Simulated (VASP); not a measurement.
OSZICAR of a VASP run on HfC:

### OSZICAR
```
...
RMM:   3    -0.158841936989E+03   -0.75657E-04   -0.83552E-04   143   0.110E-01    0.582E-02
RMM:   4    -0.158841951305E+03   -0.14316E-04   -0.18388E-04   143   0.398E-02    0.481E-02
RMM:   5    -0.158841950765E+03    0.54065E-06   -0.22241E-05    86   0.155E-02
     35 T=   330. E= -.15816102E+03 F= -.15884195E+03 E0= -.15884195E+03  EK= 0.63898E+00 SP= 0.29E-01 SK= 0.13E-01
       N       E                     dE             d eps       ncg     rms          rms(c)
DAV:   1    -0.158848127702E+03   -0.61764E-02   -0.16521E-02   196   0.164E+00    0.166E-01
RMM:   2    -0.158848904177E+03   -0.77648E-03   -0.82583E-03   134   0.380E-01    0.807E-02
RMM:   3    -0.158849013704E+03   -0.10953E-03   -0.11878E-03   147   0.116E-01    0.767E-02
RMM:   4    -0.158849031794E+03   -0.18089E-04   -0.22769E-04   145   0.410E-02    0.706E-02
RMM:   5    -0.158849032514E+03   -0.72065E-06   -0.25828E-05    87   0.161E-02
     36 T=   330. E= -.15816104E+03 F= -.15884903E+03 E0= -.15884903E+03  EK= 0.63993E+00 SP= 0.35E-01 SK= 0.13E-01
       N       E                     dE             d eps       ncg     rms          rms(c)
DAV:   1    -0.158889361830E+03   -0.40330E-01   -0.17294E-02   193   0.166E+00    0.215E-01
RMM:   2    -0.158890022308E+03   -0.66048E-03   -0.71047E-03   134   0.371E-01    0.101E-01
RMM:   3    -0.158890083844E+03   -0.61536E-04   -0.72495E-04   143   0.103E-01    0.692E-02
RMM:   4    -0.158890095749E+03   -0.11905E-04   -0.15695E-04   137   0.360E-02    0.623E-02
RMM:   5    -0.158890095073E+03    0.67654E-06   -0.17958E-05    83   0.133E-02
     37 T=   348. E= -.15816149E+03 F= -.15889010E+03 E0= -.15889010E+03  EK= 0.67412E+00 SP= 0.41E-01 SK= 0.14E-01
       N       E                     dE             d eps       ncg     rms          rms(c)
DAV:   1    -0.158957715140E+03   -0.67619E-01   -0.14890E-02   164   0.174E+00    0.248E-01
RMM:   2    -0.158958476280E+03   -0.76114E-03   -0.82023E-03   134   0.387E-01    0.103E-01
RMM:   3    -0.158958563814E+03   -0.87534E-04   -0.98778E-04   146   0.109E-01    0.840E-02
RMM:   4    -0.158958577364E+03   -0.13549E-04   -0.19071E-04   141   0.371E-02    0.722E-02
RMM:   5    -0.158958576707E+03    0.65641E-06   -0.21147E-05    84   0.143E-02
     38 T=   379. E= -.15816233E+03 F= -.15895858E+03 E0= -.15895858E+03  EK= 0.73460E+00 SP= 0.47E-01 SK= 0.15E-01
       N       E                     dE             d eps       ncg     rms          rms(c)
DAV:   1    -0.159041219964E+03   -0.82643E-01   -0.22845E-02   180   0.184E+00    0.286E-01
RMM:   2    -0.159042047451E+03   -0.82749E-03   -0.88572E-03   134   0.402E-01    0.117E-01
RMM:   3    -0.159042114929E+03   -0.67478E-04   -0.80820E-04   138   0.112E-01    0.868E-02
RMM:   4    -0.159042132780E+03   -0.17851E-04   -0.20309E-04   141   0.410E-02    0.793E-02
RMM:   5    -0.159042130150E+03    0.26297E-05   -0.24670E-05    89   0.152E-02
     39 T=   417. E= -.15816338E+03 F= -.15904213E+03 E0= -.15904213E+03  EK= 0.80878E+00 SP= 0.53E-01 SK= 0.17E-01
       N       E                     dE             d eps       ncg     rms          rms(c)
DAV:   1    -0.159124834648E+03   -0.82702E-01   -0.11823E-02   156   0.194E+00    0.300E-01
RMM:   2    -0.159125813442E+03   -0.97879E-03   -0.10370E-02   134   0.420E-01    0.119E-01
RMM:   3    -0.159125921646E+03   -0.10820E-03   -0.12456E-03   147   0.119E-01    0.120E-01
RMM:   4    -0.159125935710E+03   -0.14064E-04   -0.22602E-04   139   0.406E-02    0.109E-01
RMM:   5    -0.159125935434E+03    0.27566E-06   -0.27309E-05    88   0.156E-02
     40 T=   455. E= -.15816429E+03 F= -.15912594E+03 E0= -.15912594E+03  EK= 0.88184E+00 SP= 0.60E-01 SK= 0.20E-01
       N       E                     dE             d eps       ncg     rms          rms(c)
DAV:   1    -0.159195287556E+03   -0.69352E-01   -0.10769E-02   140   0.199E+00    0.323E-01
RMM:   2    -0.159196171498E+03   -0.88394E-03   -0.94834E-03   134   0.412E-01    0.118E-01
RMM:   3    -0.159196241374E+03   -0.69876E-04   -0.91603E-04   142   0.108E-01    0.954E-02
RMM:   4    -0.159196258595E+03   -0.17222E-04   -0.21578E-04   139   0.392E-02    0.891E-02
RMM:   5    -0.159196255200E+03    0.33958E-05   -0.32198E-05    94   0.155E-02
     41 T=   485. E= -.15816488E+03 F= -.15919626E+03 E0= -.15919626E+03  EK= 0.93995E+00 SP= 0.67E-01 SK= 0.24E-01
       N       E                     dE             d eps       ncg     rms          rms(c)
DAV:   1    -0.159242659137E+03   -0.46401E-01   -0.71731E-03   169   0.204E+00    0.220E-01
RMM:   2    -0.159243427776E+03   -0.76864E-03   -0.81651E-03   134   0.382E-01    0.104E-01
RMM:   3    -0.159243486748E+03   -0.58973E-04   -0.72550E-04   140   0.954E-02    0.110E-01
RMM:   4    -0.159243499687E+03   -0.12938E-04   -0.17019E-04   134   0.332E-02    0.118E-01
RMM:   5    -0.159243498725E+03    0.96205E-06   -0.16566E-05    83   0.117E-02
     42 T=   502. E= -.15816519E+03 F= -.15924350E+03 E0= -.15924350E+03  EK= 0.97343E+00 SP= 0.75E-01 SK= 0.30E-01
       N       E                     dE             d eps       ncg     rms          rms(c)
DAV:   1    -0.159262259737E+03   -0.18760E-01   -0.54731E-03   172   0.206E+00    0.173E-01
RMM:   2    -0.159262921647E+03   -0.66191E-03   -0.70011E-03   134   0.363E-01    0.990E-02
RMM:   3    -0.159262970529E+03   -0.48882E-04   -0.59237E-04   142   0.878E-02    0.955E-02
RMM:   4    -0.159262981556E+03   -0.11027E-04   -0.13882E-04   128   0.308E-02    0.903E-02
RMM:   5    -0.159262980911E+03    0.64494E-06   -0.12641E-05    79   0.114E-02
     43 T=   504. E= -.15816523E+03 F= -.15926298E+03 E0= -.15926298E+03  EK= 0.97774E+00 SP= 0.84E-01 SK= 0.36E-01
       N       E                     dE             d eps       ncg     rms          rms(c)
DAV:   1    -0.159254284262E+03    0.86973E-02   -0.56176E-03   164   0.206E+00    0.261E-01
RMM:   2    -0.159254907928E+03   -0.62367E-03   -0.67335E-03   134   0.358E-01    0.864E-02
RMM:   3    -0.159254955698E+03   -0.47770E-04   -0.54818E-04   139   0.893E-02    0.394E-02
RMM:   4    -0.159254968152E+03   -0.12453E-04   -0.14161E-04   131   0.324E-02    0.399E-02
RMM:   5    -0.159254968173E+03   -0.21528E-07   -0.15852E-05    82   0.123E-02
     44 T=   492. E= -.15816485E+03 F= -.15925497E+03 E0= -.15925497E+03  EK= 0.95376E+00 SP= 0.94E-01 SK= 0.43E-01
       N       E                     dE             d eps       ncg     rms          rms(c)
DAV:   1    -0.159224094787E+03    0.30873E-01   -0.56799E-03   180   0.205E+00    0.147E-01
RMM:   2    -0.159224722743E+03   -0.62796E-03   -0.67173E-03   134   0.350E-01    0.744E-02
RMM:   3    -0.159224772997E+03   -0.50254E-04   -0.59185E-04   143   0.889E-02    0.803E-02
RMM:   4    -0.159224782887E+03   -0.98906E-05   -0.13248E-04   134   0.307E-02    0.843E-02
RMM:   5    -0.159224782649E+03    0.23873E-06   -0.90444E-06    78   0.106E-02
     45 T=   468. E= -.15816430E+03 F= -.15922478E+03 E0= -.15922478E+03  EK= 0.90713E+00 SP= 0.10E+00 SK= 0.49E-01
       N       E                     dE             d eps       ncg     rms          rms(c)
DAV:   1    -0.159180213287E+03    0.44570E-01   -0.73704E-03   180   0.202E+00    0.181E-01
RMM:   2    -0.159180910575E+03   -0.69729E-03   -0.72946E-03   134   0.362E-01    0.103E-01
RMM:   3    -0.159180967894E+03   -0.57319E-04   -0.73681E-04   145   0.981E-02    0.980E-02
RMM:   4    -0.159180976526E+03   -0.86313E-05   -0.15556E-04   135   0.349E-02    0.953E-02
RMM:   5    -0.159180975661E+03    0.86487E-06   -0.19302E-05    82   0.141E-02
     46 T=   437. E= -.15816373E+03 F= -.15918098E+03 E0= -.15918098E+03  EK= 0.84687E+00 SP= 0.12E+00 SK= 0.55E-01
       N       E                     dE             d eps       ncg     rms          rms(c)
DAV:   1    -0.159132831589E+03    0.48145E-01   -0.92803E-03   169   0.199E+00    0.313E-01
RMM:   2    -0.159133583474E+03   -0.75188E-03   -0.79780E-03   134   0.379E-01    0.114E-01
RMM:   3    -0.159133657667E+03   -0.74193E-04   -0.83267E-04   140   0.107E-01    0.940E-02
RMM:   4    -0.159133646425E+03    0.11242E-04   -0.19282E-04   130   0.399E-02    0.506E-02
RMM:   5    -0.159133646345E+03    0.79885E-07   -0.35433E-05    96   0.172E-02
     47 T=   404. E= -.15816315E+03 F= -.15913365E+03 E0= -.15913365E+03  EK= 0.78353E+00 SP= 0.13E+00 SK= 0.60E-01
       N       E                     dE             d eps       ncg     rms          rms(c)
DAV:   1    -0.159091845265E+03    0.41801E-01   -0.11598E-02   164   0.197E+00    0.179E-01
RMM:   2    -0.159092590042E+03   -0.74478E-03   -0.78039E-03   134   0.382E-01    0.841E-02
RMM:   3    -0.159092651174E+03   -0.61132E-04   -0.74003E-04   144   0.107E-01    0.991E-02
RMM:   4    -0.159092662989E+03   -0.11815E-04   -0.15947E-04   138   0.366E-02    0.112E-01
RMM:   5    -0.159092664408E+03   -0.14186E-05   -0.14377E-05    81   0.133E-02
     48 T=   375. E= -.15816274E+03 F= -.15909266E+03 E0= -.15909266E+03  EK= 0.72707E+00 SP= 0.14E+00 SK= 0.63E-01
       N       E                     dE             d eps       ncg     rms          rms(c)
DAV:   1    -0.159065603358E+03    0.27060E-01   -0.11580E-02   172   0.193E+00    0.160E-01
RMM:   2    -0.159066290137E+03   -0.68678E-03   -0.73573E-03   134   0.380E-01    0.172E-01
RMM:   3    -0.159066350809E+03   -0.60673E-04   -0.74094E-04   144   0.110E-01    0.178E-01
RMM:   4    -0.159066365898E+03   -0.15088E-04   -0.16699E-04   144   0.386E-02    0.201E-01
RMM:   5    -0.159066369346E+03   -0.34481E-05   -0.30064E-05    91   0.173E-02
     49 T=   354. E= -.15816262E+03 F= -.15906637E+03 E0= -.15906637E+03  EK= 0.68568E+00 SP= 0.15E+00 SK= 0.66E-01
       N       E                     dE             d eps       ncg     rms          rms(c)
DAV:   1    -0.159059330628E+03    0.70353E-02   -0.45936E-03   164   0.188E+00    0.348E-01
RMM:   2    -0.159059951646E+03   -0.62102E-03   -0.71506E-03   134   0.350E-01    0.287E-01
RMM:   3    -0.159060020823E+03   -0.69177E-04   -0.93477E-04   146   0.108E-01    0.232E-01
RMM:   4    -0.159060033699E+03   -0.12876E-04   -0.22161E-04   128   0.443E-02    0.163E-01
RMM:   5    -0.159060015409E+03    0.18290E-04   -0.79991E-05   113   0.266E-02    0.320E-02
RMM:   6    -0.159060014913E+03    0.49597E-06   -0.18043E-05    82   0.120E-02
     50 T=   343. E= -.15816266E+03 F= -.15906001E+03 E0= -.15906001E+03  EK= 0.66449E+00 SP= 0.16E+00 SK= 0.68E-01
```

Task: Which electronic solver shows in the log?

Result: Each molecular-dynamics step shown here opens with one blocked Davidson iteration (DAV) and goes on with RMM-DIIS (RMM). The INCAR had ALGO = Fast.

Task: Can the final energy be trusted as converged?

Result: Only as far as the electronic loop goes: the run finished its 50 molecular-dynamics steps, and the last one met EDIFF. The energy is that of one snapshot at a moving temperature, not of a relaxed crystal, and a 16-atom cell of a metallic carbide at the Γ point alone is not converged in k-points. Settings: EDIFF = 1E-5, NELM = 100 (PBE GGA, plane waves, VASP's PBE PAW potentials (set 64)).

The cell is a supercell, built from HfC (rock salt). Its lattice is the typed one, not relaxed at this level.
